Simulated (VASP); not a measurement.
Input:

```
CELL_PARAMETERS angstrom
      5.83736     0.00000     0.00000
      0.00000     5.83736     0.00000
      0.00000     0.00000     5.83736
ATOMIC_POSITIONS crystal
  Cs 0.00000 0.00000 0.00000
  Sn 0.50000 0.50000 0.50000
  Br 0.00000 0.50000 0.50000
  Br 0.50000 0.50000 0.00000
  Br 0.50000 0.00000 0.50000
```

Calculation: r2SCAN meta-GGA, VASP's PBE PAW potentials (set 64) (plane waves; VASP). Numerical set-up: 400 eV cut-off, 5×5×5 Γ-centred mesh, Gaussian smearing of 0.010 eV, potentials Cs_sv Sn_d Br.

**Question.** What does the run give for the energy per atom (σ→0)?

**Answer.** 
```yaml
energy per atom (σ→0): -19.268 eV/atom
```

Total energies compare only between runs with the same potentials, cut-off and functional.

The structure was generated: CsSnBr3 was put into the cubic-perovskite type (Pm-3m), which need not be its known phase. It was relaxed first, which changed the volume by +16 %.
